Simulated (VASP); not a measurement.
All values below come from PBE GGA, VASP's PBE PAW potentials (set 64) (plane waves; VASP 6.6.1).

The input files of a VASP run:

### KPOINTS
```
Automatic mesh
0
Gamma
11 11 7
0 0 0
```

**INCAR**
```
SYSTEM = PtTe2
PREC = Accurate
ENCUT = 400
EDIFF = 1E-6
NELM = 100
ALGO = Normal
LREAL = .FALSE.
LASPH = .TRUE.
ISMEAR = 1
SIGMA = 0.1
GGA = PE
LMAXMIX = 6
LWAVE = .FALSE.
LCHARG = .FALSE.
ISIF = 2
```

**POSCAR**
```
PtTe2
1.0
  2.0553000000  -3.5598840000   0.0000000000
  2.0553000000   3.5598840000   0.0000000000
  0.0000000000   0.0000000000   5.3244000000
Te Pt
2 1
direct
  0.3333330000   0.6666670000   0.2540000000
  0.6666670000   0.3333330000   0.7460000000
  0.0000000000   0.0000000000   0.0000000000
```

POTCAR, in this order: Te Pt (PBE.64 set). Program: vasp_std.

What VASP printed:

File OSZICAR:
```
       N       E                     dE             d eps       ncg     rms          rms(c)
DAV:   1     0.920558067336E+02    0.92056E+02   -0.79886E+03  2884   0.990E+02
DAV:   2    -0.103517237464E+02   -0.10241E+03   -0.10001E+03  3695   0.192E+02
DAV:   3    -0.139040099651E+02   -0.35523E+01   -0.35343E+01  3444   0.393E+01
DAV:   4    -0.139526841533E+02   -0.48674E-01   -0.48663E-01  4049   0.490E+00
DAV:   5    -0.139529715750E+02   -0.28742E-03   -0.28742E-03  3541   0.311E-01    0.122E+01
DAV:   6    -0.137099397679E+02    0.24303E+00   -0.25467E+00  2855   0.147E+01    0.831E+00
DAV:   7    -0.135914208981E+02    0.11852E+00   -0.61512E-01  2855   0.798E+00    0.366E+00
DAV:   8    -0.135697972428E+02    0.21624E-01   -0.70706E-02  2960   0.218E+00    0.954E-01
DAV:   9    -0.135675462438E+02    0.22510E-02   -0.10220E-02  3261   0.960E-01    0.448E-01
DAV:  10    -0.135676940231E+02   -0.14778E-03   -0.14811E-03  3219   0.277E-01    0.932E-02
DAV:  11    -0.135676573967E+02    0.36626E-04   -0.20155E-04  3387   0.127E-01    0.493E-02
DAV:  12    -0.135676588036E+02   -0.14069E-05   -0.14728E-05  3170   0.267E-02    0.352E-02
DAV:  13    -0.135676587182E+02    0.85355E-07   -0.39597E-06  3080   0.133E-02
   1 F= -.13567659E+02 E0= -.13567182E+02  d E =-.142906E-02
```

OUTCAR:
```
------------------------ aborting loop because EDIFF is reached ----------------------------------------
  FORCE on cell =-STRESS in cart. coord.  units (eV):
  Direction    XX          YY          ZZ          XY          YZ          ZX
  --------------------------------------------------------------------------------------
  Total       -0.4218380     -0.4218380     -0.0485620     -0.0000000      0.0000000      0.0000000
  in kB       -8.6745025     -8.6745024     -0.9986096     -0.0000000      0.0000000      0.0000000
  external PRESSURE =      -6.1158715 kB  Pullay stress =       0.0000000 kB
  volume of cell :       77.91
      direct lattice vectors                 reciprocal lattice vectors
     2.055300000 -3.559884000  0.000000000     0.243273488 -0.140454015  0.000000000
     2.055300000  3.559884000  0.000000000     0.243273488  0.140454015  0.000000000
     0.000000000  0.000000000  5.324400000     0.000000000  0.000000000  0.187814589
  FREE ENERGIE OF THE ION-ELECTRON SYSTEM (eV)
  ---------------------------------------------------
  free  energy   TOTEN  =       -13.5676587182 eV

  energy  without entropy=      -13.5662296574  energy(sigma->0) =      -13.56718236
```
(Selected blocks of OUTCAR.)

The compound is PtTe2 in the 1T layered structure. The cell was not relaxed at this level. The run is one of a series of settings (KPOINTS 11×11×7 Γ-centred mesh against the base run), some of them coarse on purpose.
